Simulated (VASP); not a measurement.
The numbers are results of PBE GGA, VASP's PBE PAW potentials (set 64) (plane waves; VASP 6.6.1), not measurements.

VASP ran on this input.

### KPOINTS
```
Automatic mesh
0
Gamma
1 1 1
0 0 0
```

INCAR:
```
ISIF = 2
NELMIN = 4
EDIFFG = -0.03   # ionic stop
LCHARG = .FALSE.
PREC = Normal
SIGMA = 0.05   # width (eV)
ALGO = Fast
NSW = 60   # most ionic steps
SYSTEM = In31P31
LASPH = .TRUE.
NELM = 100
NELECT = 246.0
ENCUT = 400
ISYM = 0
ISMEAR = 0
LWAVE = .FALSE.
LMAXMIX = 4
IBRION = 2   # conjugate gradients
EDIFF = 1E-5   # SCF stop (eV)
LREAL = Auto
GGA = PE
```

File POSCAR:
```
In31P31
1
   11.9995217332     0.0000000000     0.0000000000
    0.0000000000    11.9995217332    -0.0000000000
   -0.0000000000    -0.0000000000    11.9995217332
In P
31 31
Direct
  0.5000000000   0.0000000000   0.0000000000
  0.7500000000   0.2500000000   0.0000000000
  0.7500000000   0.0000000000   0.2500000000
  0.0000000000   0.0000000000   0.0000000000
  0.2500000000   0.2500000000   0.0000000000
  0.5000000000   0.5000000000   0.0000000000
  0.7500000000   0.7500000000   0.0000000000
  0.2500000000   0.0000000000   0.2500000000
  0.5000000000   0.2500000000   0.2500000000
  0.7500000000   0.5000000000   0.2500000000
  0.5000000000   0.0000000000   0.5000000000
  0.7500000000   0.2500000000   0.5000000000
  0.7500000000   0.0000000000   0.7500000000
  0.0000000000   0.5000000000   0.0000000000
  0.2500000000   0.7500000000   0.0000000000
  0.0000000000   0.2500000000   0.2500000000
  0.2500000000   0.5000000000   0.2500000000
  0.5000000000   0.7500000000   0.2500000000
  0.0000000000   0.0000000000   0.5000000000
  0.2500000000   0.2500000000   0.5000000000
  0.7500000000   0.7500000000   0.5000000000
  0.2500000000   0.0000000000   0.7500000000
  0.5000000000   0.2500000000   0.7500000000
  0.7500000000   0.5000000000   0.7500000000
  0.0000000000   0.7500000000   0.2500000000
  0.0000000000   0.5000000000   0.5000000000
  0.2500000000   0.7500000000   0.5000000000
  0.0000000000   0.2500000000   0.7500000000
  0.2500000000   0.5000000000   0.7500000000
  0.5000000000   0.7500000000   0.7500000000
  0.0000000000   0.7500000000   0.7500000000
  0.6250000000   0.1250000000   0.1250000000
  0.8750000000   0.3750000000   0.1250000000
  0.8750000000   0.1250000000   0.3750000000
  0.1250000000   0.1250000000   0.1250000000
  0.3750000000   0.3750000000   0.1250000000
  0.6250000000   0.6250000000   0.1250000000
  0.8750000000   0.8750000000   0.1250000000
  0.3750000000   0.1250000000   0.3750000000
  0.8750000000   0.6250000000   0.3750000000
  0.6250000000   0.1250000000   0.6250000000
  0.8750000000   0.3750000000   0.6250000000
  0.8750000000   0.1250000000   0.8750000000
  0.1250000000   0.6250000000   0.1250000000
  0.3750000000   0.8750000000   0.1250000000
  0.1250000000   0.3750000000   0.3750000000
  0.3742530000   0.6264100000   0.3710710000
  0.6250000000   0.8750000000   0.3750000000
  0.1250000000   0.1250000000   0.6250000000
  0.3738170000   0.3762290000   0.6227090000
  0.6237440000   0.6267420000   0.6280050000
  0.8750000000   0.8750000000   0.6250000000
  0.3750000000   0.1250000000   0.8750000000
  0.6250000000   0.3750000000   0.8750000000
  0.8750000000   0.6250000000   0.8750000000
  0.1250000000   0.8750000000   0.3750000000
  0.1250000000   0.6250000000   0.6250000000
  0.3750000000   0.8750000000   0.6250000000
  0.1250000000   0.3750000000   0.8750000000
  0.3750000000   0.6250000000   0.8750000000
  0.6250000000   0.8750000000   0.8750000000
  0.1250000000   0.8750000000   0.8750000000
```

POTCAR, in this order: In P (PBE.64 set). Program: vasp_gam.

What VASP printed:

OSZICAR:
```
...
RMM:  10    -0.257646459481E+03    0.85278E-03   -0.83146E-04   440   0.345E-02    0.328E-01
RMM:  11    -0.257645897566E+03    0.56192E-03   -0.12679E-03   473   0.412E-02    0.109E-01
RMM:  12    -0.257645832248E+03    0.65317E-04   -0.13904E-04   317   0.169E-02    0.412E-02
RMM:  13    -0.257645852669E+03   -0.20421E-04   -0.45334E-04   407   0.259E-02    0.719E-02
RMM:  14    -0.257645822422E+03    0.30247E-04   -0.10834E-04   283   0.138E-02    0.550E-03
RMM:  15    -0.257645823289E+03   -0.86705E-06   -0.93471E-06   185   0.607E-03
   8 F= -.25764582E+03 E0= -.25761118E+03  d E =-.285832E-01
       N       E                     dE             d eps       ncg     rms          rms(c)
DAV:   1    -0.257645753901E+03    0.68521E-04   -0.61285E-02   348   0.378E-01    0.101E-01
RMM:   2    -0.257646049166E+03   -0.29526E-03   -0.34123E-03   310   0.116E-01    0.254E-02
RMM:   3    -0.257646124622E+03   -0.75457E-04   -0.72743E-04   330   0.549E-02    0.321E-02
RMM:   4    -0.257646126206E+03   -0.15837E-05   -0.12486E-04   297   0.234E-02    0.288E-02
RMM:   5    -0.257646120036E+03    0.61700E-05   -0.20390E-05   201   0.101E-02
   9 F= -.25764612E+03 E0= -.25761138E+03  d E =-.288800E-01
       N       E                     dE             d eps       ncg     rms          rms(c)
DAV:   1    -0.257651747455E+03   -0.56212E-02   -0.11585E+00   316   0.166E+00    0.415E-01
RMM:   2    -0.257657327986E+03   -0.55805E-02   -0.62713E-02   310   0.502E-01    0.931E-02
RMM:   3    -0.257658663261E+03   -0.13353E-02   -0.12866E-02   324   0.239E-01    0.126E-01
RMM:   4    -0.257658842933E+03   -0.17967E-03   -0.25069E-03   360   0.104E-01    0.135E-01
RMM:   5    -0.257658790989E+03    0.51944E-04   -0.34943E-04   316   0.377E-02    0.130E-01
RMM:   6    -0.257658788685E+03    0.23043E-05   -0.67452E-05   251   0.155E-02
  10 F= -.25765879E+03 E0= -.25762407E+03  d E =-.126686E-01
       N       E                     dE             d eps       ncg     rms          rms(c)
DAV:   1    -0.257626711550E+03    0.32079E-01   -0.60023E+00   313   0.378E+00    0.996E-01
RMM:   2    -0.257656503143E+03   -0.29792E-01   -0.33042E-01   310   0.114E+00    0.249E-01
RMM:   3    -0.257662836077E+03   -0.63329E-02   -0.61896E-02   320   0.538E-01    0.300E-01
RMM:   4    -0.257663903514E+03   -0.10674E-02   -0.16098E-02   356   0.246E-01    0.341E-01
RMM:   5    -0.257663387336E+03    0.51618E-03   -0.19033E-03   326   0.965E-02    0.300E-01
RMM:   6    -0.257662912094E+03    0.47524E-03   -0.10734E-03   310   0.556E-02    0.172E-01
RMM:   7    -0.257662845781E+03    0.66313E-04   -0.25899E-03   328   0.624E-02    0.852E-02
RMM:   8    -0.257663078830E+03   -0.23305E-03   -0.95475E-04   319   0.441E-02    0.136E-01
RMM:   9    -0.257662813501E+03    0.26533E-03   -0.32926E-04   315   0.270E-02    0.473E-02
RMM:  10    -0.257662792254E+03    0.21247E-04   -0.10352E-03   342   0.372E-02    0.611E-02
RMM:  11    -0.257662760779E+03    0.31474E-04   -0.22672E-04   297   0.209E-02    0.166E-02
RMM:  12    -0.257662762301E+03   -0.15213E-05   -0.16320E-05   198   0.732E-03
  11 F= -.25766276E+03 E0= -.25762839E+03  d E =-.166423E-01
       N       E                     dE             d eps       ncg     rms          rms(c)
DAV:   1    -0.257661091023E+03    0.16698E-02   -0.74133E-01   332   0.131E+00    0.323E-01
RMM:   2    -0.257664716619E+03   -0.36256E-02   -0.40156E-02   310   0.399E-01    0.742E-02
RMM:   3    -0.257665580400E+03   -0.86378E-03   -0.80467E-03   323   0.189E-01    0.947E-02
RMM:   4    -0.257665685571E+03   -0.10517E-03   -0.16453E-03   354   0.826E-02    0.101E-01
RMM:   5    -0.257665629374E+03    0.56197E-04   -0.20970E-04   301   0.322E-02    0.840E-02
RMM:   6    -0.257665562141E+03    0.67234E-04   -0.38389E-04   318   0.274E-02    0.274E-02
RMM:   7    -0.257665577069E+03   -0.14929E-04   -0.13523E-04   285   0.176E-02    0.178E-02
RMM:   8    -0.257665580814E+03   -0.37443E-05   -0.21282E-05   199   0.894E-03
  12 F= -.25766558E+03 E0= -.25763107E+03  d E =-.194608E-01
       N       E                     dE             d eps       ncg     rms          rms(c)
DAV:   1    -0.257668856188E+03   -0.32791E-02   -0.14111E+00   332   0.196E+00    0.572E-01
RMM:   2    -0.257676003223E+03   -0.71470E-02   -0.83903E-02   310   0.606E-01    0.142E-01
RMM:   3    -0.257677921753E+03   -0.19185E-02   -0.18612E-02   325   0.290E-01    0.181E-01
RMM:   4    -0.257677832668E+03    0.89085E-04   -0.29889E-03   339   0.125E-01    0.151E-01
RMM:   5    -0.257677588489E+03    0.24418E-03   -0.72276E-04   312   0.604E-02    0.919E-02
RMM:   6    -0.257677638708E+03   -0.50219E-04   -0.15525E-03   320   0.552E-02    0.471E-02
RMM:   7    -0.257677573256E+03    0.65452E-04   -0.16413E-04   308   0.261E-02    0.253E-02
RMM:   8    -0.257677552866E+03    0.20390E-04   -0.21268E-04   314   0.205E-02    0.134E-02
RMM:   9    -0.257677554046E+03   -0.11797E-05   -0.26015E-05   202   0.110E-02
  13 F= -.25767755E+03 E0= -.25764310E+03  d E =-.119732E-01
       N       E                     dE             d eps       ncg     rms          rms(c)
DAV:   1    -0.257677390898E+03    0.16197E-03   -0.16286E-01   364   0.663E-01    0.188E-01
RMM:   2    -0.257678208660E+03   -0.81776E-03   -0.95884E-03   310   0.205E-01    0.473E-02
RMM:   3    -0.257678417506E+03   -0.20885E-03   -0.20858E-03   323   0.981E-02    0.609E-02
RMM:   4    -0.257678411131E+03    0.63757E-05   -0.36102E-04   343   0.428E-02    0.524E-02
RMM:   5    -0.257678382387E+03    0.28744E-04   -0.78100E-05   292   0.199E-02    0.327E-02
RMM:   6    -0.257678386338E+03   -0.39513E-05   -0.19729E-04   310   0.192E-02    0.171E-02
RMM:   7    -0.257678377333E+03    0.90049E-05   -0.20614E-05   197   0.903E-03
  14 F= -.25767838E+03 E0= -.25764396E+03  d E =-.127965E-01
       N       E                     dE             d eps       ncg     rms          rms(c)
DAV:   1    -0.257681928018E+03   -0.35417E-02   -0.34438E-01   332   0.104E+00    0.337E-01
RMM:   2    -0.257683830112E+03   -0.19021E-02   -0.23247E-02   310   0.326E-01    0.966E-02
RMM:   3    -0.257684376561E+03   -0.54645E-03   -0.58696E-03   339   0.158E-01    0.115E-01
RMM:   4    -0.257684229666E+03    0.14689E-03   -0.81314E-04   319   0.665E-02    0.763E-02
RMM:   5    -0.257684154159E+03    0.75508E-04   -0.43946E-04   310   0.405E-02    0.247E-02
RMM:   6    -0.257684177540E+03   -0.23381E-04   -0.19342E-04   315   0.238E-02    0.190E-02
RMM:   7    -0.257684158568E+03    0.18972E-04   -0.62268E-05   295   0.130E-02    0.513E-03
RMM:   8    -0.257684159804E+03   -0.12363E-05   -0.17293E-05   190   0.738E-03
  15 F= -.25768416E+03 E0= -.25764923E+03  d E =-.578247E-02
       N       E                     dE             d eps       ncg     rms          rms(c)
DAV:   1    -0.257684225227E+03   -0.66659E-04   -0.16224E-02   364   0.226E-01    0.737E-02
RMM:   2    -0.257684313064E+03   -0.87837E-04   -0.10826E-03   310   0.707E-02    0.212E-02
RMM:   3    -0.257684337454E+03   -0.24390E-04   -0.27356E-04   338   0.342E-02    0.251E-02
RMM:   4    -0.257684330176E+03    0.72787E-05   -0.39050E-05   240   0.145E-02
  16 F= -.25768433E+03 E0= -.25764929E+03  d E =-.595284E-02
       N       E                     dE             d eps       ncg     rms          rms(c)
DAV:   1    -0.257685709834E+03   -0.13724E-02   -0.11994E-01   324   0.607E-01    0.198E-01
RMM:   2    -0.257686397544E+03   -0.68771E-03   -0.83249E-03   310   0.193E-01    0.556E-02
RMM:   3    -0.257686559447E+03   -0.16190E-03   -0.17220E-03   329   0.922E-02    0.537E-02
RMM:   4    -0.257686545581E+03    0.13866E-04   -0.37383E-04   343   0.409E-02    0.455E-02
RMM:   5    -0.257686518186E+03    0.27395E-04   -0.97917E-05   305   0.205E-02    0.205E-02
RMM:   6    -0.257686525563E+03   -0.73773E-05   -0.99486E-05   291   0.155E-02
  17 F= -.25768653E+03 E0= -.25765127E+03  d E =-.219539E-02
```

### OUTCAR
```
------------------------ aborting loop because EDIFF is reached ----------------------------------------
  FORCE on cell =-STRESS in cart. coord.  units (eV):
  Direction    XX          YY          ZZ          XY          YZ          ZX
  --------------------------------------------------------------------------------------
  Total      -22.2483746    -22.2586152    -22.2796448     -2.2377642      2.2038966     -2.2921028
  in kB      -20.6308471    -20.6403432    -20.6598439     -2.0750717      2.0436663     -2.1254596
  external PRESSURE =     -20.6436781 kB  Pullay stress =       0.0000000 kB
  volume of cell :     1727.79
      direct lattice vectors                 reciprocal lattice vectors
    11.999521733  0.000000000  0.000000000     0.083336655  0.000000000  0.000000000
     0.000000000 11.999521733  0.000000000     0.000000000  0.083336655  0.000000000
     0.000000000  0.000000000 11.999521733     0.000000000  0.000000000  0.083336655
  FREE ENERGIE OF THE ION-ELECTRON SYSTEM (eV)
  ---------------------------------------------------
  free  energy   TOTEN  =      -257.6865255630 eV

  energy  without entropy=     -257.6160130828  energy(sigma->0) =     -257.65126932

 reached required accuracy - stopping structural energy minimisation
```
(Selected blocks of OUTCAR.)

CONTCAR:
```
In31P31
   1.00000000000000
    11.9995217331999999    0.0000000000000000    0.0000000000000000
     0.0000000000000000   11.9995217331999999    0.0000000000000000
     0.0000000000000000    0.0000000000000000   11.9995217331999999
  In              P
    31    31
Direct
     0.5003541331780729    0.0010794854945745    0.0009705096968863
     0.7503474680568577    0.2494792318438353    0.9979683146379419
     0.7505562483193925    0.9980901511958494    0.2494620212214219
     0.0003706008846576    0.9997933391045942    0.9993148710884321
     0.2517994479679630    0.2518453347161937    0.0014339674475653
     0.4991869371925449    0.5008110500375054    0.9989458389867062
     0.7481224190097325    0.7482611792012002    0.0016918051173224
     0.2515762343106950    0.0017744583779610    0.2519022763390340
     0.5071908336637804    0.2542477460254935    0.2543833852688872
     0.7456768196167179    0.4929272329555379    0.2540745510644210
     0.4990934623555196    0.9987199514249353    0.5005955642092191
     0.7456056944122607    0.2541665539174215    0.4928456714373254
     0.7479936265957939    0.0015765099232263    0.7481726530206491
     0.9989392085848591    0.4995284534216187    0.0009133978496572
     0.2505144052588921    0.7495521684229550    0.0000715016370787
     0.0019876368686095    0.2495569256367471    0.2494661830777929
     0.2541492565883101    0.5041849417112776    0.2552718325042446
     0.4957361516482179    0.7459608614933921    0.2551977707207270
     0.9990086701662020    0.0011331359003141    0.4995319112546150
     0.2542969755898760    0.2558444767775942    0.5040112768019699
     0.7448198284181279    0.7460605590798919    0.5038748714199630
     0.2503779677695140    0.0002856084664495    0.7492720699510206
     0.4959199750057260    0.2554848957804458    0.7455580343320296
     0.7445343789116211    0.5039860501257175    0.7458842513153315
     0.9984945043103896    0.7482579454045927    0.2518306306934574
     0.0010437682937456    0.5006890735833245    0.5007031108016049
     0.2530406188570874    0.7466336166781494    0.4965302191375378
     0.9983965285165564    0.2517965140015391    0.7481455491881881
     0.2533226687516301    0.4961220977185440    0.7466930084923131
     0.5033165395453649    0.7468017207432208    0.7469411609280452
     0.9999853647711722    0.7494385630913321    0.7493826185760277
     0.6269899036018780    0.1259333637433031    0.1259179311073795
     0.8739928783310102    0.3729205933752863    0.1258216842318676
     0.8740583539937775    0.1260173904875306    0.3728128314418607
     0.1260826726027335    0.1247377744192070    0.1244840619808415
     0.3782484047809023    0.3765206027348378    0.1289300588134284
     0.6233256187545361    0.6218629688642280    0.1288130541384845
     0.8754142968466161    0.8739695660425671    0.1245218518123997
     0.3781396398081619    0.1289950318789274    0.3766305964874580
     0.8711325579914282    0.6216838058863159    0.3764856658959454
     0.6232985660346997    0.1287579229084400    0.6216153229953467
     0.8710550230056708    0.3765279063928239    0.6217179552564491
     0.8751780417529843    0.1247427213010657    0.8737044033301988
     0.1252963346735765    0.6252595832034804    0.1264042346120131
     0.3746394574616335    0.8748592733780926    0.1264329725776458
     0.1263578973502344    0.3752644239759285    0.3750533205124799
     0.3832457943303080    0.6168412232146827    0.3856728627588696
     0.6248331040264355    0.8736143831267160    0.3750016345240281
     0.1254586353900682    0.1268037416120453    0.6248949689918335
     0.3839583832034560    0.3863731689548509    0.6161538301585543
     0.6145886471007489    0.6171374048409272    0.6168199951440666
     0.8735247805201324    0.8747999690356419    0.6252274029531644
     0.3748773617010050    0.1265947816009701    0.8744166283618249
     0.6246040307298413    0.3751762913369831    0.8736389083365939
     0.8734480092371112    0.6252540552575219    0.8746320446438524
     0.1244620058862994    0.8755161601193738    0.3747463699158580
     0.1259259027992857    0.6249815982496260    0.6253263303826294
     0.3745587925919716    0.8740309952347292    0.6252308656664850
     0.1244056500197330    0.3746155707398902    0.8754099590299076
     0.3744746492355026    0.6251581330657786    0.8741258835201041
     0.6252225587052748    0.8754554594647325    0.8755532350091391
     0.1252576741131005    0.8748853032980639    0.8745473071918772
```

The cell is charged, with a uniform compensating background. The supercell is sampled at Γ alone, which is coarse: total energies, pressure and levels can be off, energies of defects by several tenths of an eV.

The cell is a supercell with a defect, built from InP (zinc blende): vac_In-vac_P, charge +2. The run is not spin-polarised, so no state with unpaired spins was tried.
